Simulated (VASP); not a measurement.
# NiTe2 (R3m) in VASP: a series of runs

NiTe2 is run at these levels: PBE, PBE+D4, PBEsol; tasks: single point.

Everything below comes from runs of VASP 6.6.1. Logs are shortened: lines on timing, memory, paths and dates and some standing lists are left out, and cuts for length are marked.

**1. The cell of the first run**

It takes space group R3m (No. 160, trigonal). The conventional cell has a = 3.716 Å, b = 3.716 Å, c = 17.971 Å, α = 90.00°, β = 90.00°, γ = 120.00°. Ni (site symmetry 3m) has 6 Te at 2.58 to 2.59 Å within 3.4 Å. Within 3.4 Å of Te (site symmetry 3m) lie 3 Ni at 2.59 Å and 1 Te at 2.89 Å. Within 3.4 Å of Te (site symmetry 3m) lie 3 Ni at 2.58 Å and 1 Te at 2.89 Å.

**2. Single point, PBE**

INCAR reads:

```
SYSTEM = NiTe2
  ALGO = Normal
  EDIFF = 1E-6
  ENCUT = 600
  GGA = PE
  GGA_COMPAT = .False.
  ISIF = 2
  ISMEAR = -1
  LASPH = .True.
  LCHARG = .False.
  LREAL = .False.
  LWAVE = .False.
  NBANDS = 18
  NELM = 120
  PREC = Accurate
  SIGMA = 0.02
```

KPOINTS reads:

```
k-points
0
Gamma
  3 3 3
  0 0 0
```

POSCAR reads:

```
NiTe2
1.0
    1.8578570444      1.0726342647      5.9904778563
   -1.8578570444      1.0726342647      5.9904778563
    0.0000000000     -2.1452685293      5.9904778563
Ni Te
1 2
Direct
   -0.0003927537     -0.0003927537     -0.0003927537
    0.4138772174      0.4138772174      0.4138772174
    0.2531822030      0.2531822030      0.2531822030
```

Potentials or basis: VASP PAW PBE potentials, release 64 (Ni, Te).

The run is started by

```sh
cat potpaw_PBE.64/Ni/POTCAR potpaw_PBE.64/Te/POTCAR > POTCAR
mpirun -np 1 vasp_std > vasp.out
```

OUTCAR:

```text
SYSTEM = NiTe2
   EDIFF = 1E-6
   ENCUT = 600
   GGA = PE
   ISIF = 2
   ISMEAR = -1
   LASPH = .True.
   LREAL = .False.
   NELM = 120
   PREC = Accurate

 ion  position               nearest neighbor table
   1  1.000  1.000  1.000-   3 2.58   3 2.58   3 2.58   2 2.59   2 2.59   2 2.59
   2  0.414  0.414  0.414-   1 2.59   1 2.59   1 2.59   3 2.89
   3  0.253  0.253  0.253-   1 2.58   1 2.58   1 2.58   2 2.89

  LATTYP: Found a trigonal (rhomboedric) cell.
 ALAT       =     6.3630183097
 COS(alpha) =     0.8294984872

  Lattice vectors:

 A1 = (   1.8578570444,   1.0726342647,   5.9904778563)
 A2 = (  -1.8578570444,   1.0726342647,   5.9904778563)
 A3 = (   0.0000000000,  -2.1452685293,   5.9904778563)

Analysis of symmetry for initial positions (statically):
=====================================================================
 Subroutine PRICEL returns:
 Original cell was already a primitive cell.

 Routine SETGRP: Setting up the symmetry group for a
 trigonal (rhombohedral) supercell.

 Subroutine GETGRP returns: Found  6 space group operations
 (whereof  6 operations were pure point group operations)
 out of a pool of 12 trial point group operations.

The static configuration has the point symmetry C_3v.

Analysis of symmetry for dynamics (positions and initial velocities):
=====================================================================
 Subroutine PRICEL returns:
 Original cell was already a primitive cell.

 Routine SETGRP: Setting up the symmetry group for a
 trigonal (rhombohedral) supercell.

 Subroutine GETGRP returns: Found  6 space group operations
 (whereof  6 operations were pure point group operations)
 out of a pool of 12 trial point group operations.

The dynamic configuration has the point symmetry C_3v.

 Subroutine INISYM returns: Found  6 space group operations
 (whereof  6 operations are pure point group operations),
 and found     1 'primitive' translations

----------------------------------------------------------------------------------------

                                     Primitive cell

  volume of cell :      71.6270

[... 64 lines left out ...]
   ICHARG =      2    charge: 1-file 2-atom 10-const
   ISPIN  =      1    spin polarized calculation?
   LNONCOLLINEAR =      F non collinear calculations
   LSORBIT =      F    spin-orbit coupling
   LASPH  =      T    aspherical Exc in radial PAW
   ENCUT  =  600.0 eV  44.10 Ry    6.64 a.u.  12.71 12.71 12.71*2*pi/ulx,y,z
   NELM   =    120;   NELMIN=  2; NELMDL= -5     # of ELM steps
   EDIFF  = 0.1E-05   stopping-criterion for ELM
   LREAL  =      F    real-space projection
   EDIFFG = 0.1E-04   stopping-criterion for IOM
   NSW    =      0    number of steps for IOM
   IBRION =     -1    ionic relax: 0-MD 1-quasi-New 2-CG
   NFREE  =      0    steps in history (QN), initial steepest desc. (CG)
   ISIF   =      2    stress and relaxation
   ISYM   =      2    0-nonsym 1-usesym 2-fastsym
   POTIM  = 0.5000    time-step for ionic-motion
   TEBEG  =    0.0;   TEEND  =   0.0 temperature during run
   PSTRESS=    0.0 pullay stress
   NELECT =      22.0000    total number of electrons
   NUPDOWN=      -1.0000    fix difference up-down
   EMIN   =  10.00;   EMAX   =-10.00  energy-range for DOS
   EFERMI =   0.00;   METHOD = LEGACY
   ISMEAR =    -1;   SIGMA  =   0.02  broadening in eV -4-tet -1-fermi 0-gaus
   EFERMI_NEDOS =   21; number of points for ismear=-14 and -15
   IALGO  =     38    algorithm
   IMIX   =      4    mixing-type and parameters
     AMIX     =   0.40;   BMIX     =  1.00
     AMIX_MAG =   1.60;   BMIX_MAG =  1.00
  volume/ion in A,a.u.               =      23.88       161.12
  Fermi-wavevector in a.u.,A,eV,Ry     =   1.104562  2.087320 16.599891  1.220058
  Thomas-Fermi vector in A             =   2.241037
   LORBIT       =      0    0 simple, 1 ext, 2 COOP (PROOUT), +10 PAW based schemes
   GGA     = PE    functional components
   LHFCALC =     F    Hartree Fock is set to
   AEXX    =    0.0000 exact exchange contribution
   IVDW    =     0    specifies the selected vdW correction
   LEPSILON=     F    determine dielectric tensor
   LRPA    =     F    only Hartree local field effects (RPA)
 non-spin polarized calculation
  energy-cutoff  :      600.00
  volume of cell :       71.63
 maximum number of plane-waves:      2435
 NGX is ok and might be reduce to    54
   NGX = 25   NGY = 25   NGZ = 25

 number of electron      21.9999998 magnetization

 Free energy of the ion-electron system (eV)
  ---------------------------------------------------
  ext. energy  EPLUGINS =         0.00000000
  ---------------------------------------------------
  free energy    TOTEN  =       -12.27571190 eV

  energy without entropy =      -12.27170691  energy(sigma->0) =      -12.27370940

 E-fermi :   7.8699     XC(G=0): -10.1318

 val. band max:        7.3940922898   @ k =  -0.3333   0.3333   0.0000
 cond. band min:       7.9020762224   @ k =  -0.3333   0.3333   0.3333
 fundamental gap:      0.5079839325
 Fermi energy:         7.8698874641

 k-point     1 :       0.0000    0.0000    0.0000
  band No.  band energies     occupation
      1      -6.3195      2.00000
      2      -3.5854      2.00000
      3       1.1358      2.00000
      4       4.7165      2.00000
      5       4.7165      2.00000
      6       5.2874      2.00000
[... 103 lines left out ...]
      5       3.9559      2.00000
      6       4.8149      2.00000
[... 10 lines left out ...]
     17      15.1231      0.00000
     18      16.5431      0.00000

------------------------ aborting loop because EDIFF is reached ----------------------------------------

  FORCE on cell =-STRESS in cart. coord.  units (eV):
  Direction    XX          YY          ZZ          XY          YZ          ZX
  --------------------------------------------------------------------------------------
  -------------------------------------------------------------------------------------
  Total        0.0128041      0.0128041      1.9531684      0.0000000      0.0000000      0.0000000
  in kB        0.2864069      0.2864069     43.6891499      0.0000000      0.0000000      0.0000000
  external PRESSURE =      14.7539879 kB  Pullay stress =       0.0000000 kB

 VOLUME and BASIS-vectors are now :
 -----------------------------------------------------------------------------
  energy-cutoff  :      600.00
  volume of cell :       71.63
      direct lattice vectors                 reciprocal lattice vectors
     1.857857044  1.072634265  5.990477856     0.269127273  0.155380704  0.055643864
    -1.857857044  1.072634265  5.990477856    -0.269127273  0.155380704  0.055643864
     0.000000000 -2.145268529  5.990477856     0.000000000 -0.310761407  0.055643864

 POSITION                                       TOTAL-FORCE (eV/Angst)
 -----------------------------------------------------------------------------------
      0.00000      0.00000     17.96438         0.000000     -0.000000     -0.001094
      0.00000      0.00000      7.43797         0.000000      0.000000      0.224528
      0.00000      0.00000      4.55005         0.000000     -0.000000     -0.223434
 -----------------------------------------------------------------------------------
    total drift:                                0.000000     -0.000000     -0.000248

  FREE ENERGIE OF THE ION-ELECTRON SYSTEM (eV)
  ---------------------------------------------------
  free  energy   TOTEN  =       -12.2757118980 eV

  energy  without entropy=      -12.2717069095  energy(sigma->0) =      -12.27370940
```

stdout:

```text
POSCAR found type information on POSCAR NiTe
 POSCAR found :  2 types and       3 ions
 scaLAPACK will be used
 LDA part: xc-table for (Slater+PW92), standard interpolation
 POSCAR, INCAR and KPOINTS ok, starting setup
 FFT: planning ... GRIDC
 FFT: planning ... GRID_SOFT
 FFT: planning ... GRID
 WAVECAR not read
 entering main loop
```

Wall time 51 s (1 thread of AMD EPYC 7R43 (Zen 3), shared host); peak memory 0.32 GiB.

Results:

* Free energy: -12.2757 eV
* Pressure: 1.5 GPa
* Largest force: 0.225 eV/Å
* Band gap on the k mesh: zero (bands 11 and 12 overlap by 1.64 eV)

Forces in eV/Å, atoms in the order of the input:
```
Ni   0.000  0.000 -0.001
Te   0.000  0.000  0.225
Te   0.000  0.000 -0.223
```

Stress tensor (GPa, compression positive):
```
0.03 0.00 0.00
0.00 0.03 0.00
0.00 0.00 4.37
```

Levels at points of the mesh, in eV from the Fermi level:
| k point | band 9 | band 10 | band 11 | band 12 | band 13 | band 14 |
| --- | --- | --- | --- | --- | --- | --- |
| (0.00, 0.00, 0.00) | 0.87 | 0.87 | 1.16 | 1.16 | 1.49 | 3.81 |

Caveat: the k points lie up to 0.66 Å⁻¹ apart, too coarse for converged energies and pressures of a metal; spin-orbit coupling is left out, which moves the levels of the heavy elements.

**3. Single point, PBE+D4**

INCAR reads:

```
ALGO = Normal
EDIFF = 1E-6
ENCUT = 600
GGA = PE
GGA_COMPAT = False
ISIF = 2
ISMEAR = -1
IVDW = 13
LASPH = True
LCHARG = False
LREAL = False
LWAVE = False
NBANDS = 18
NELM = 120
PREC = Accurate
SIGMA = 0.02
```

KPOINTS reads:

```
k-points
0
Gamma
  6 6 6
```

POSCAR is that of step 2.

Potentials or basis: VASP PAW PBE potentials, release 64 (Ni, Te).

The run is started by

```sh
cat potpaw_PBE.64/Ni/POTCAR potpaw_PBE.64/Te/POTCAR > POTCAR
mpirun -np 1 vasp_std > vasp.out
```

Run time: 2.9 min. Hardware: 1 thread of AMD EPYC 7R43 (Zen 3), shared host; peak memory 0.36 GiB.

The run converged. Its results:

```
Free energy                : -13.5517 eV
Pressure                   : -0.7 GPa
Largest force              : 0.463 eV/Å
Band gap on the k mesh     : zero (bands 11 and 12 overlap by 1.78 eV)
Dispersion energy per atom : -0.499 eV
```

Forces on the atoms (eV/Å):
```
Ni   0.000  0.000 -0.009
Te   0.000  0.000  0.463
Te   0.000  0.000 -0.454
```

Stress tensor (GPa, compression positive):
```
-0.98  0.00  0.00
 0.00 -0.98  0.00
 0.00  0.00 -0.06
```

Levels at points of the mesh, in eV from the Fermi level:
```
           k point  band 8  band 9  band 10  band 11  band 12  band 13  band 14  band 15
(0.00, 0.00, 0.00)   -1.92    0.95     0.95     1.27     1.27     1.61     3.89     6.22
(0.50, 0.00, 0.00)   -2.11   -1.82    -1.69    -1.25     0.66     1.05     3.24     3.99
(0.50, 0.50, 0.00)   -2.18   -2.04    -1.65    -1.44     0.68     1.48     3.31     4.86
(0.50, 0.50, 0.50)   -2.15   -1.40     0.71     0.71     1.67     1.67     3.82     6.02
```

Caveat: spin-orbit coupling is left out, which moves the levels of the heavy elements. Spin polarisation is off, so any magnetic state and its effect on volume and gap are missing.

**4. Single point, PBE**

INCAR reads:

```
  PREC = Accurate
  ENCUT = 600
  EDIFF = 1E-6
  ISMEAR = 1
  SIGMA = 0.2
  LREAL = F
  LASPH = T
  NELM = 120
  ALGO = Normal
  ISIF = 2
  LWAVE = F
  LCHARG = F
  GGA = PE
  NBANDS = 18
  GGA_COMPAT = F
```

KPOINTS reads:

```
regular mesh
0
Gamma
  6 6 6
```

POSCAR is that of step 3.

The run is started by

```sh
cat potpaw_PBE.64/Ni/POTCAR potpaw_PBE.64/Te/POTCAR > POTCAR
mpirun -np 1 vasp_std > vasp.out
```

Wall time 3 min (1 thread of AMD EPYC 7R43 (Zen 3), shared host); peak memory 0.35 GiB.

The run converged. Its results:

```
Free energy            : -12.0552 eV
Pressure               : 2.4 GPa
Largest force          : 0.430 eV/Å
Band gap on the k mesh : zero (bands 11 and 12 overlap by 1.78 eV)
```

Forces on the atoms (eV/Å):
```
Ni   0.000  0.000 -0.001
Te   0.000  0.000  0.430
Te   0.000  0.000 -0.429
```

Stress tensor (GPa, compression positive):
```
2.18 0.00 0.00
0.00 2.18 0.00
0.00 0.00 2.76
```

Levels at points of the mesh, in eV from the Fermi level:
| k point | band 7 | band 8 | band 9 | band 10 | band 11 | band 12 | band 13 | band 14 | band 15 | band 16 |
| --- | --- | --- | --- | --- | --- | --- | --- | --- | --- | --- |
| (0.00, 0.00, 0.00) | -2.58 | -1.93 | 0.95 | 0.95 | 1.26 | 1.26 | 1.60 | 3.89 | 6.21 | 6.21 |
| (0.50, 0.00, 0.00) | -2.50 | -2.12 | -1.84 | -1.70 | -1.26 | 0.65 | 1.04 | 3.23 | 3.98 | 5.07 |
| (0.50, 0.50, 0.00) | -2.74 | -2.19 | -2.05 | -1.65 | -1.44 | 0.67 | 1.47 | 3.31 | 4.85 | 5.48 |
| (0.50, 0.50, 0.50) | -2.56 | -2.16 | -1.42 | 0.71 | 0.71 | 1.66 | 1.66 | 3.81 | 6.01 | 6.01 |

Caveat: spin-orbit coupling is left out, which moves the levels of the heavy elements.

**5. Single point, PBEsol**

INCAR reads:

```
SYSTEM = NiTe2
ALGO     = Normal         ! electronic algorithm
EDIFF    = 1E-6           ! SCF threshold, eV
ENCUT    = 600            ! plane-wave cutoff, eV
GGA      = PS             ! functional
GGA_COMPAT= .False.      
ISIF     = 2              ! what is computed and relaxed
ISMEAR   = -1             ! smearing method
LASPH    = .True.         ! aspherical terms in the spheres
LCHARG   = .True.         ! write CHGCAR
LELF     = .True.         ! ELF
LREAL    = .False.        ! projectors in reciprocal space
LVHAR    = .True.       
LWAVE    = .False.        ! write WAVECAR
NBANDS   = 18             ! bands
NELM     = 120            ! most SCF steps
PREC     = Accurate       ! precision mode
SIGMA    = 0.02           ! smearing width, eV
```

KPOINTS reads:

```
k-points
0
Gamma
  6 6 6
  0 0 0
```

POSCAR is that of step 4.

The run is started by

```sh
cat potpaw_PBE.64/Ni/POTCAR potpaw_PBE.64/Te/POTCAR > POTCAR
mpirun -np 1 vasp_std > vasp.out
```

Wall time 3.1 min (1 thread of AMD EPYC 7R43 (Zen 3), shared host); peak memory 0.36 GiB.

It converged, with:

| Item | Value |
| --- | --- |
| Free energy | -13.5579 eV |
| Pressure | -1.4 GPa |
| Largest force | 0.219 eV/Å |
| Band gap on the k mesh | zero (bands 11 and 12 overlap by 1.82 eV) |

Forces in eV/Å, atoms in the order of the input:
```
Ni   0.000  0.000 -0.010
Te   0.000  0.000  0.219
Te   0.000  0.000 -0.208
```

Stress tensor (GPa, compression positive):
```
-1.78  0.00  0.00
 0.00 -1.78  0.00
 0.00  0.00 -0.77
```

Levels at points of the mesh, in eV from the Fermi level:
| k point | band 7 | band 8 | band 9 | band 10 | band 11 | band 12 | band 13 | band 14 | band 15 | band 16 |
| --- | --- | --- | --- | --- | --- | --- | --- | --- | --- | --- |
| (0.00, 0.00, 0.00) | -2.58 | -1.89 | 0.97 | 0.97 | 1.28 | 1.28 | 1.63 | 3.83 | 6.21 | 6.21 |
| (0.50, 0.00, 0.00) | -2.50 | -2.09 | -1.83 | -1.69 | -1.25 | 0.66 | 1.02 | 3.22 | 3.94 | 5.04 |
| (0.50, 0.50, 0.00) | -2.74 | -2.19 | -2.03 | -1.65 | -1.44 | 0.66 | 1.49 | 3.28 | 4.83 | 5.45 |
| (0.50, 0.50, 0.50) | -2.56 | -2.18 | -1.38 | 0.73 | 0.73 | 1.69 | 1.69 | 3.76 | 6.01 | 6.01 |

Caveat: the PAW data sets were made with another functional, which shifts forces and pressure a little; spin-orbit coupling is left out, which moves the levels of the heavy elements.

**6. Single point, PBE**

INCAR reads:

```
SYSTEM = NiTe2
PREC = Accurate
ENCUT = 600
EDIFF = 1E-6
ISMEAR = 0
SIGMA = 0.05
LREAL = .False.
LASPH = .True.
NELM = 120
ALGO = Normal
ISIF = 2
LWAVE = .False.
LCHARG = .True.
GGA = PE
LELF = .True.
LVHAR = .True.
NBANDS = 18
GGA_COMPAT = .False.
```

KPOINTS reads:

```
regular mesh
0
Gamma
  6 6 6
  0 0 0
```

POSCAR is that of step 5.

Potentials or basis: VASP PAW PBE potentials, release 64 (Ni, Te).

The run is started by

```sh
cat potpaw_PBE.64/Ni/POTCAR potpaw_PBE.64/Te/POTCAR > POTCAR
mpirun -np 1 vasp_std > vasp.out
```

Wall time 3.4 min (1 thread of AMD EPYC 7R43 (Zen 3), shared host); peak memory 0.35 GiB.

The run converged. Its results:

| Property | Result |
| --- | --- |
| Free energy | -12.0557 eV |
| Pressure | 2.3 GPa |
| Largest force | 0.454 eV/Å |
| Band gap on the k mesh | zero (bands 11 and 12 overlap by 1.78 eV) |

Forces on the atoms (eV/Å):
```
Ni   0.000  0.000 -0.007
Te   0.000  0.000  0.454
Te   0.000  0.000 -0.447
```

Stress tensor (GPa, compression positive):
```
2.07 0.00 0.00
0.00 2.07 0.00
0.00 0.00 2.90
```

Levels at points of the mesh, in eV from the Fermi level:
| k point | band 8 | band 9 | band 10 | band 11 | band 12 | band 13 | band 14 | band 15 |
| --- | --- | --- | --- | --- | --- | --- | --- | --- |
| (0.00, 0.00, 0.00) | -1.92 | 0.95 | 0.95 | 1.27 | 1.27 | 1.61 | 3.89 | 6.22 |
| (0.50, 0.00, 0.00) | -2.11 | -1.82 | -1.69 | -1.25 | 0.66 | 1.05 | 3.24 | 3.99 |
| (0.50, 0.50, 0.00) | -2.18 | -2.04 | -1.65 | -1.44 | 0.68 | 1.48 | 3.31 | 4.86 |
| (0.50, 0.50, 0.50) | -2.15 | -1.40 | 0.71 | 0.71 | 1.67 | 1.67 | 3.82 | 6.02 |

Caveat: spin-orbit coupling is left out, which moves the levels of the heavy elements. Spin polarisation is off, so any magnetic state and its effect on volume and gap are missing.

**7. Summary**

| level | k mesh | smearing | gap on the mesh (eV) | pressure (GPa) | largest force (eV/Å) |
| --- | --- | --- | --- | --- | --- |
| PBE | 3 × 3 × 3 | fermi-dirac 0.02 eV | none | 1.5 | 0.22 |
| PBE+D4 | 6 × 6 × 6 | fermi-dirac 0.02 eV | none | -0.7 | 0.46 |
| PBE | 6 × 6 × 6 | methfessel-paxton 0.2 eV | none | 2.4 | 0.43 |
| PBEsol | 6 × 6 × 6 | fermi-dirac 0.02 eV | none | -1.4 | 0.22 |
| PBE | 6 × 6 × 6 | gaussian 0.05 eV | none | 2.3 | 0.45 |

Alike in all rows: task single point; potentials or basis VASP PAW PBE potentials, release 64 (Ni, Te); no spin polarisation; cell as given; cutoff (eV) 600.

Caveats: some runs use coarse meshes; spin-orbit coupling is left out, which moves the levels of the heavy elements; the PAW data sets were made with another functional, which shifts forces and pressure a little (at least some runs).

Total energies depend on the potentials used, so only differences within one code and one set of settings carry meaning.
